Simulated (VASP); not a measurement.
Level of theory: PBEsol GGA, VASP's PBE PAW potentials (set 64) (plane waves; VASP 6.6.1).

Input for VASP

**INCAR**
```
ISIF  =  2   # forces and stress, cell fixed
LASPH  =  .TRUE.
LORBIT  =  11   # lm-projected
ENCUT  =  300   # plane-wave cut-off (eV)
SYSTEM  =  Al2Cu
ISMEAR  =  1   # Methfessel-Paxton
ISPIN  =  2   # spin-polarised
GGA  =  PS   # PBEsol
NELM  =  100
PREC  =  Accurate
LWAVE  =  .FALSE.
LREAL  =  .FALSE.   # projection in real space or not
SIGMA  =  0.272   # width (eV)
ALGO  =  Normal
LCHARG  =  .FALSE.
LMAXMIX  =  4   # l cut-off of mixed one-centre charges
EDIFF  =  1E-6
```

**KPOINTS**
```
Automatic mesh
0
Gamma
11 11 11
0.5 0.5 0.5
```

POSCAR:
```
Al2Cu
1
   -2.9824060000     2.9824060000     2.3795750000
    2.9824060000    -2.9824060000     2.3795750000
    2.9824060000     2.9824060000    -2.3795750000
Al Cu
4 2
Direct
  0.8413900000   0.6586100000   0.5000000000
  0.1586100000   0.3413900000   0.5000000000
  0.6586100000   0.1586100000   0.8172200000
  0.3413900000   0.8413900000   0.1827800000
  0.2500000000   0.2500000000   0.0000000000
  0.7500000000   0.7500000000   0.0000000000
```

POTCAR, in this order: Al Cu (PBE.64 set). Program: vasp_std. The INCAR's line for the spin-polarised start is left out here.

Output of the run:

**OUTCAR**
```
 ion  position               nearest neighbor table
   1  0.841  0.659  0.500-   5 2.54   6 2.54   6 2.54   5 2.54   2 2.68   2 2.84   2 2.84   4 3.04
                             3 3.04   3 3.04   4 3.04   3 3.18   4 3.18   4 3.18   3 3.18
   2  0.159  0.341  0.500-   6 2.54   5 2.54   5 2.54   6 2.54   1 2.68   1 2.84   1 2.84   4 3.04
                             3 3.04   3 3.04   4 3.04   4 3.18   3 3.18   3 3.18   4 3.18
   3  0.659  0.159  0.817-   5 2.54   6 2.54   5 2.54   6 2.54   4 2.68   4 2.84   4 2.84   1 3.04
                             2 3.04   1 3.04   2 3.04   1 3.18   2 3.18   1 3.18   2 3.18
   4  0.341  0.841  0.183-   5 2.54   6 2.54   5 2.54   6 2.54   3 2.68   3 2.84   3 2.84   2 3.04
                             1 3.04   1 3.04   2 3.04   1 3.18   2 3.18   1 3.18   2 3.18
   5  0.250  0.250  0.000-   6 2.38   6 2.38   1 2.54   2 2.54   1 2.54   2 2.54   3 2.54   4 2.54
                             4 2.54   3 2.54
   6  0.750  0.750  0.000-   5 2.38   5 2.38   2 2.54   1 2.54   2 2.54   1 2.54   4 2.54   3 2.54
                             4 2.54   3 2.54
  LATTYP: Found a body centered tetragonal cell.
 ALAT       =     5.9648120000
 C/A-ratio  =     0.7978709136
 Subroutine PRICEL returns:
 Original cell was already a primitive cell.
 Subroutine GETGRP returns: Found 16 space group operations
The static configuration has the point symmetry C_4h.
 The point group associated with its full space group is D_4h.
The dynamic configuration has the point symmetry C_4h.
The overall configuration has the point symmetry C_4h.
 Subroutine INISYM returns: Found 16 space group operations
 Subroutine IBZKPT returns following result:
 Found    126 irreducible k-points:

 Following reciprocal coordinates:
            Coordinates               Weight
  0.045455  0.045455  0.045455      8.000000
  0.136364  0.045455  0.045455     16.000000
  0.227273  0.045455  0.045455     16.000000
  0.318182  0.045455  0.045455     16.000000
  0.409091  0.045455  0.045455     16.000000
 -0.045455  0.045455  0.045455      4.000000
  0.136364  0.136364  0.045455      8.000000
  0.227273  0.136364  0.045455     16.000000
  0.318182  0.136364  0.045455     16.000000
  0.409091  0.136364  0.045455     16.000000
  0.500000  0.136364  0.045455     16.000000
 -0.409091  0.136364  0.045455     16.000000
 -0.318182  0.136364  0.045455     16.000000
 -0.227273  0.136364  0.045455      8.000000
 -0.136364  0.136364  0.045455      8.000000
 -0.045455  0.136364  0.045455      8.000000
  0.227273  0.227273  0.045455      8.000000
  0.318182  0.227273  0.045455     16.000000
  0.409091  0.227273  0.045455     16.000000
  0.500000  0.227273  0.045455     16.000000
 -0.409091  0.227273  0.045455     16.000000
 -0.318182  0.227273  0.045455      8.000000
 -0.227273  0.227273  0.045455      8.000000
 -0.136364  0.227273  0.045455     16.000000
 -0.045455  0.227273  0.045455      8.000000
  0.318182  0.318182  0.045455      8.000000
  0.409091  0.318182  0.045455     16.000000
  0.500000  0.318182  0.045455     16.000000
 -0.409091  0.318182  0.045455      8.000000
 -0.318182  0.318182  0.045455      8.000000
 -0.227273  0.318182  0.045455     16.000000
 -0.136364  0.318182  0.045455     16.000000
 -0.045455  0.318182  0.045455      8.000000
  0.409091  0.409091  0.045455      8.000000
  0.500000  0.409091  0.045455      8.000000
 -0.409091  0.409091  0.045455      8.000000
 -0.318182  0.409091  0.045455     16.000000
 -0.227273  0.409091  0.045455     16.000000
 -0.136364  0.409091  0.045455     16.000000
 -0.045455  0.409091  0.045455      8.000000
   k-points           NKPTS =    126   k-points in BZ     NKDIM =    126   number of bands    NBANDS=     23
   number of dos      NEDOS =    301   number of ions     NIONS =      6
   total plane-waves  NPLWV =  21952
   dimension x,y,z NGX =    28 NGY =   28 NGZ =   28
   dimension x,y,z NGXF=    56 NGYF=   56 NGZF=   56
   ions per type =               4   2
...
```

**OSZICAR**
```
       N       E                     dE             d eps       ncg     rms          rms(c)
DAV:   1     0.146178499659E+03    0.14618E+03   -0.95602E+03 11608   0.105E+03
DAV:   2    -0.231177901757E+02   -0.16930E+03   -0.16034E+03 11599   0.261E+02
DAV:   3    -0.306757806187E+02   -0.75580E+01   -0.72592E+01 15734   0.720E+01
DAV:   4    -0.308525409912E+02   -0.17676E+00   -0.17652E+00 15531   0.978E+00
DAV:   5    -0.308575171554E+02   -0.49762E-02   -0.49762E-02 16802   0.149E+00    0.253E+01
DAV:   6    -0.376415862539E+02   -0.67841E+01   -0.15226E+02 13857   0.317E+02    0.194E+01
DAV:   7    -0.265949274417E+02    0.11047E+02   -0.38128E+01 13782   0.118E+02    0.494E+00
DAV:   8    -0.260077450515E+02    0.58718E+00   -0.50734E+00 18157   0.492E+01    0.194E+00
DAV:   9    -0.259947606655E+02    0.12984E-01   -0.58050E-01 17359   0.174E+01    0.103E+00
DAV:  10    -0.259753684468E+02    0.19392E-01   -0.13468E-01 15989   0.101E+01    0.501E-01
DAV:  11    -0.259731892218E+02    0.21792E-02   -0.10964E-02 18550   0.206E+00    0.242E-01
DAV:  12    -0.259726094236E+02    0.57980E-03   -0.11391E-03 18696   0.756E-01    0.993E-02
DAV:  13    -0.259725232783E+02    0.86145E-04   -0.31641E-04 18912   0.348E-01    0.323E-02
DAV:  14    -0.259725229238E+02    0.35453E-06   -0.19332E-05 18506   0.510E-02    0.691E-03
DAV:  15    -0.259725229495E+02   -0.25662E-07   -0.54979E-07  8445   0.145E-02
   1 F= -.25972523E+02 E0= -.25972578E+02  d E =0.164884E-03  mag=     0.0002
```

### OUTCAR
```
------------------------ aborting loop because EDIFF is reached ----------------------------------------
  FORCE on cell =-STRESS in cart. coord.  units (eV):
  Direction    XX          YY          ZZ          XY          YZ          ZX
  --------------------------------------------------------------------------------------
  Total        0.9163989      0.9163989      1.2519630      0.0000000      0.0000000     -0.0000000
  in kB       17.3421218     17.3421218     23.6924059      0.0000000      0.0000000     -0.0000000
  external PRESSURE =      19.4588832 kB  Pullay stress =       0.0000000 kB
  volume of cell :       84.66
      direct lattice vectors                 reciprocal lattice vectors
    -2.982406000  2.982406000  2.379575000     0.000000000  0.167649877  0.210121555
     2.982406000 -2.982406000  2.379575000     0.167649877  0.000000000  0.210121555
     2.982406000  2.982406000 -2.379575000     0.167649877  0.167649877  0.000000000
 POSITION                                       TOTAL-FORCE (eV/Angst)
 -----------------------------------------------------------------------------------
      0.94608      2.03633      2.37958        -0.002297      0.002297      0.000000
      2.03633      0.94608      0.00000         0.002297     -0.002297      0.000000
      0.94608      3.92848      0.00000        -0.002297     -0.002297      0.000000
      2.03633     -0.94608      2.37957         0.002297      0.002297     -0.000000
      0.00000      0.00000      1.18979        -0.000000      0.000000      0.000000
      0.00000      0.00000      3.56936        -0.000000     -0.000000      0.000000
 -----------------------------------------------------------------------------------
    total drift:                               -0.000000     -0.000000      0.000000
  FREE ENERGIE OF THE ION-ELECTRON SYSTEM (eV)
  ---------------------------------------------------
  free  energy   TOTEN  =       -25.9725229495 eV

  energy  without entropy=      -25.9726878331  energy(sigma->0) =      -25.97257791

 total charge

# of ion       s       p       d       tot
------------------------------------------
    1        0.419   0.363   0.000   0.782
    2        0.419   0.363   0.000   0.782
    3        0.419   0.363   0.000   0.782
    4        0.419   0.363   0.000   0.782
    5        0.521   0.574   9.126  10.221
    6        0.521   0.574   9.126  10.221
--------------------------------------------------
tot          2.719   2.599  18.251  23.569

 magnetization (x)

# of ion       s       p       d       tot
------------------------------------------
    1        0.000   0.000   0.000   0.000
    2        0.000   0.000   0.000   0.000
    3        0.000   0.000   0.000   0.000
    4        0.000   0.000   0.000   0.000
    5       -0.000  -0.000  -0.000  -0.000
    6       -0.000  -0.000  -0.000  -0.000
--------------------------------------------------
tot          0.000  -0.000  -0.000  -0.000
```
(Selected blocks of OUTCAR.)

At this cut-off the stress carries a Pulay error, which pulls relaxed volumes low. The run has a spin-polarised start.

The structure comes from a computed database's Al2Cu entry, with its cell rescaled, so the pressure isn't that of the entry's own cell; how it stands against other phases isn't given here. The cell was not relaxed at this level. The run is one of a series of settings (here ISPIN = 2 with parallel starting moments on Cu, where the base run is not spin-polarised), some of them coarse on purpose.
